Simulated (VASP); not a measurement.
# BrCl: screened Coulomb integrals of an active space by constrained RPA

BrCl, molecule in box, 2 atoms in the cell. PBE, constrained RPA for the effective Coulomb interaction; PAW potentials Cl_GW, Br_GW (PBE set).

| Bond length | Screened Coulomb integral, mean over all pairs of target states (eV) | Bare Coulomb integral, mean over all pairs (eV) | Time (s) |
|---|---|---|---|
| 1.922 Å, 0.90 times that of the relaxed molecule | 7.13 | 9.87 | 20 |
| 2.136 Å, 1.00 times that of the relaxed molecule | 7.04 | 9.82 | 21 |
| 2.456 Å, 1.15 times that of the relaxed molecule | 6.82 | 9.62 | 23 |
| 2.777 Å, 1.30 times that of the relaxed molecule | 6.60 | 9.37 | 27 |

Limits: states of equal energy are mixed arbitrarily, so only means over all pairs are fixed, not single integrals; the molecule sits in a small periodic box, and no larger one was tried.

## Input of the first row

INCAR.step1:
```
SYSTEM = BrCl
ENCUT    = 350            ! plane-wave cutoff, eV
PREC     = Accurate       ! precision mode
ISMEAR   = -1             ! smearing method
SIGMA    = 0.02           ! smearing width, eV
LASPH    = .TRUE.         ! aspherical terms in the spheres
EDIFF    = 1E-7           ! SCF threshold, eV
GGA      = PE             ! functional
ALGO     = Normal         ! electronic algorithm
NELM     = 150            ! most SCF steps
LWAVE    = .TRUE.         ! write WAVECAR
LCHARG   = .FALSE.        ! write CHGCAR
```

INCAR.step2, as INCAR.step1 but for:
```
- ALGO = Normal
- NELM = 150
+ ALGO = Exact
+ NELM = 1
+ NBANDS = 127
+ LOPTICS = .TRUE.
```

INCAR.step3:
```
SYSTEM = BrCl
ENCUT    = 350            ! plane-wave cutoff, eV
PREC     = Accurate       ! precision mode
ISMEAR   = -1             ! smearing method
SIGMA    = 0.02           ! smearing width, eV
LASPH    = .TRUE.         ! aspherical terms in the spheres
GGA      = PE             ! functional
ALGO     = CRPA           ! electronic algorithm
NBANDS   = 128            ! bands
ENCUTGW  = 90             ! cutoff of the response function
PRECFOCK = Fast         
LOCALIZED_BASIS= BLOCH        
LWAVE    = .FALSE.        ! write WAVECAR
LCHARG   = .FALSE.        ! write CHGCAR
NCRPA_BANDS= 6 7 8        
NTARGET_STATES= 6 7 8         
```

KPOINTS:
```
k-points
0
Gamma
  1 1 1
```

POSCAR:
```
BrCl
1.0
    5.5000000000      0.0000000000      0.0000000000
    0.0000000000      5.5000000000      0.0000000000
    0.0000000000      0.0000000000      7.4200000000
Cl Br
1 1
Direct
    0.5000000000      0.5000000000      0.3704542800
    0.5000000000      0.5000000000      0.6295457200
```

Commands (each step's output is kept before the next begins):
```
cat potpaw_PBE.64/Cl_GW/POTCAR potpaw_PBE.64/Br_GW/POTCAR > POTCAR
cp INCAR.step1 INCAR
mpirun -np 4 vasp_std > vasp.out
cp INCAR.step2 INCAR
mpirun -np 4 vasp_std > vasp.out
cp INCAR.step3 INCAR
mpirun -np 4 vasp_std > vasp.out
```

VASP 6.6.1 took 20 s on 4 cores (Intel Xeon Platinum 8488C (Sapphire Rapids)), a shared host.
